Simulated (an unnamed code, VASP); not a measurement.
# Cross-check of SiTe2 between VASP and the unnamed code, part 2 of 2

Aim: how closely do two programs agree when they are given the same cell, functional and k mesh? Of the first pair: The cell is taken from a series of runs on this material, whose earlier steps may have relaxed, scaled, displaced or heated it; both programs get it as it stands.

VASP 6.6.1 and the unnamed code.

So far. Step 2 (VASP: single point, PBE, pair 1): The run ends at a pressure of 0.16 GPa, with forces up to 0.40 eV/Å.

## 6. VASP: single point, PBE, start cell, pair 2

Level of this step: PBE; plane waves and PAW (Si, Te) (VASP).

The same cell, functional, mesh and smearing now go to VASP, with its own data sets.

INCAR reads:

```
SYSTEM = SiTe2
PREC = Accurate
ENCUT = 400
EDIFF = 1E-06
NELM = 120
ISMEAR = 1
SIGMA = 0.2
LREAL = .FALSE.
ALGO = Normal
GGA = PE
NBANDS = 14
LORBIT = 11
LWAVE = .FALSE.
LCHARG = .FALSE.
ISIF = 2
LDIPOL = .TRUE.
IDIPOL = 3
DIPOL = 0.5 0.5 0.323
LVHAR = .TRUE.
LASPH = .TRUE.
GGA_COMPAT = .FALSE.
NELMDL = -8
KPAR = 2
```

POSCAR reads:

```
SiTe2
1.0
    3.4707000028      0.0000000000      0.0000000000
   -1.7353500014      3.0057143713      0.0000000000
    0.0000000000      0.0000000000     31.0000000000
Si Te
1 2
Direct
    0.3333334031      0.6666668061      0.3225806452
    0.6666667011      0.3333334031      0.3849085161
    0.6666667011      0.3333334031      0.2602527742
```

KPOINTS reads:

```
Automatic mesh
0
Gamma
15 15 1
0 0 0
```

The projector-augmented-wave data sets are Si and Te (PBE family, release 64).

Command:

```sh
mpirun -np 2 vasp_std
```

Numbers of over 12 decimals in the logs are rounded to 6 here.

What it wrote:

```text
[... set-up lines as in an earlier step ...]
 entering main loop
       N       E                     dE             d eps       ncg     rms          rms(c)
DAV:   1     0.943286025431E+02    0.94329E+02   -0.38687E+03   756   0.619E+02
DAV:   2    -0.198591742179E+01   -0.96315E+02   -0.88009E+02  1218   0.120E+02
DAV:   3    -0.106611390091E+02   -0.86752E+01   -0.85579E+01  1016   0.439E+01
DAV:   4    -0.108924666192E+02   -0.23133E+00   -0.23069E+00  1064   0.900E+00
[...]
DAV:  22    -0.107728764135E+02   -0.24695E-05   -0.83266E-08   780   0.852E-04    0.292E-04
DAV:  23    -0.107728793642E+02   -0.29507E-05   -0.67925E-08   734   0.712E-04    0.104E-04
DAV:  24    -0.107728798683E+02   -0.50413E-06   -0.65407E-09   728   0.275E-04
   1 F= -.10772880E+02 E0= -.10773479E+02  d E =0.179679E-02
```

Hardware: 2 MPI ranks of AMD EPYC 7R43 (Zen 3), shared host.

From OUTCAR (step 6):

```text
  Total        1.7987291      1.7987291      0.2529122      0.0000000      0.0000000     -0.0000000
  in kB        8.9114807      8.9114807      1.2530084      0.0000000      0.0000000     -0.0000000
  external PRESSURE =       6.3586566 kB  Pullay stress =       0.0000000 kB

 POSITION                                       TOTAL-FORCE (eV/Angst)
 -----------------------------------------------------------------------------------
      0.00000      2.00381     10.00000        -0.000000      0.000000      0.000000
      1.73535      1.00191     11.93216         0.000000      0.000000      0.068599
      1.73535      1.00191      8.06784        -0.000000      0.000000     -0.068599
 -----------------------------------------------------------------------------------
    total drift:                                0.000001     -0.000137      0.000039

  FREE ENERGIE OF THE ION-ELECTRON SYSTEM (eV)
  ---------------------------------------------------
  free  energy   TOTEN  =       -10.7728798683 eV

  energy  without entropy=      -10.7746766551  energy(sigma->0) =      -10.77347880

[... 3 further parts left out ...]
[key lines of the parts left out:]
E-fermi :  -1.6912
```

The run ends at a pressure of 0.64 GPa, with forces up to 0.069 eV/Å.

## 7. Comparison

What differs besides the data sets and the points named for the pairs above, as far as they apply: the data sets hold 36 valence electrons in the unnamed code (on its PAW soft_1 files) and 16 in VASP. Total energies have different zeros and are not compared.

Forces (eV/Å; atoms numbered as in POSCAR):

| atom | unnamed code x, y, z | VASP x, y, z |
| --- | --- | --- |
| Si1 | 0.000, 0.000, 0.000 | 0.000, 0.000, 0.000 |
| Te2 | 0.000, 0.000, 0.058 | 0.000, 0.000, 0.069 |
| Te3 | 0.000, 0.000, -0.058 | 0.000, 0.000, -0.069 |

The forces differ by 5.0 meV/Å r.m.s., which is 15.4 % of the r.m.s. force of 0.032 eV/Å (both taken over all components). Where the cell holds vacuum, a pressure given here is an average over it and none of the material.

## 8. The unnamed code: relaxation, PBE

This run makes the geometry at which the two programs are then compared.

The structure compared here is the end of the unnamed-code relaxation.

This is the run of step 5 again, met here at its other cell.

## 9. VASP: single point, PBE, relaxed atoms in a fixed cell, pair 3

The same cell, functional, mesh and smearing now go to VASP, with its own data sets.

INCAR is that of step 6.

POSCAR reads:

```
SiTe2
1.0
    3.4707000028      0.0000000000      0.0000000000
   -1.7353500014      3.0057143713      0.0000000000
    0.0000000000      0.0000000000     31.0000000000
Si Te
1 2
Direct
    0.3333333333      0.6666666667      0.3225806452
    0.6666666667      0.3333333333      0.3851254246
    0.6666666667      0.3333333333      0.2600358658
```

KPOINTS is that of step 6.

Command:

```sh
mpirun -np 2 vasp_std
```

What it wrote:

```text
[... set-up lines as in an earlier step ...]
 entering main loop
       N       E                     dE             d eps       ncg     rms          rms(c)
DAV:   1     0.941942542962E+02    0.94194E+02   -0.38678E+03   756   0.619E+02
DAV:   2    -0.199023087320E+01   -0.96184E+02   -0.87870E+02  1218   0.120E+02
DAV:   3    -0.106613627512E+02   -0.86711E+01   -0.85546E+01  1016   0.439E+01
DAV:   4    -0.108929203530E+02   -0.23156E+00   -0.23107E+00  1078   0.899E+00
[...]
DAV:  22    -0.107733958317E+02   -0.25087E-05   -0.81356E-08   780   0.851E-04    0.302E-04
DAV:  23    -0.107733988226E+02   -0.29909E-05   -0.69385E-08   734   0.719E-04    0.106E-04
DAV:  24    -0.107733993054E+02   -0.48279E-06   -0.61600E-09   734   0.268E-04
   1 F= -.10773399E+02 E0= -.10774075E+02  d E =0.202811E-02
```

OUTCAR, selected parts (step 9):

```text
  Total        1.7665714      1.7665714      0.0268345     -0.0000000      0.0000000      0.0000000
  in kB        8.7521612      8.7521612      0.1329466     -0.0000000      0.0000000      0.0000000
  external PRESSURE =       5.8790897 kB  Pullay stress =       0.0000000 kB

 POSITION                                       TOTAL-FORCE (eV/Angst)
 -----------------------------------------------------------------------------------
     -0.00000      2.00381     10.00000         0.000000      0.000000     -0.000000
      1.73535      1.00190     11.93889         0.000000      0.000000      0.009953
      1.73535      1.00190      8.06111        -0.000000     -0.000000     -0.009953
 -----------------------------------------------------------------------------------
    total drift:                               -0.000000      0.000000      0.000037

  FREE ENERGIE OF THE ION-ELECTRON SYSTEM (eV)
  ---------------------------------------------------
  free  energy   TOTEN  =       -10.7733993054 eV

  energy  without entropy=      -10.7754274156  energy(sigma->0) =      -10.77407534

[... 2 parts as in an earlier step ...]

[... 1 further part left out ...]
[key lines of the parts left out:]
E-fermi :  -1.6775
```

The run ends at a pressure of 0.59 GPa, with forces up to 0.0100 eV/Å.

## 10. Side by side

What differs besides the data sets and the points named for the pairs above, as far as they apply: the data sets hold 36 valence electrons in the unnamed code (on its PAW soft_1 files) and 16 in VASP. Total energies have different zeros and are not compared.

The largest component of a force difference here is 10 meV/Å. Where the cell holds vacuum, a pressure given here is an average over it and none of the material.

## 11. Results

| Item | Value |
| --- | --- |
| r.m.s. force difference (single point, PBE, pair 1) | 2.9 meV/Å |
| r.m.s. force difference (single point, PBE, start cell, pair 2) | 5.0 meV/Å |
| r.m.s. force difference (single point, PBE, relaxed atoms in a fixed cell, pair 3) | 4.8 meV/Å |

The r.m.s. force difference is 5.0 meV/Å (single point, PBE, start cell, pair 2), within the 12 meV/Å picked in this series as the mark of a large difference. The data sets hold unlike numbers of valence electrons (36 in the unnamed code and 16 in VASP), so part of the differences may come from the potentials. 12 further pairs of this series are not shown here. How closely two codes agree says nothing of how well the functional describes the real material.

[Lines on the potential files, build, host, timing and source positions are cut from VASP's logs without a mark.]

[Logs are printed without paths, hosts, clocks, repeated set-up lines and the standing remarks that a program may print on its own settings, such as how far it seeks lower states.]

[Hosts, paths, dates, database ids (printed as entryN), source tags and the programs' standing remarks are cut or masked in the printed files.]

[VASP runs that did not converge can be left out without a line of their own.]
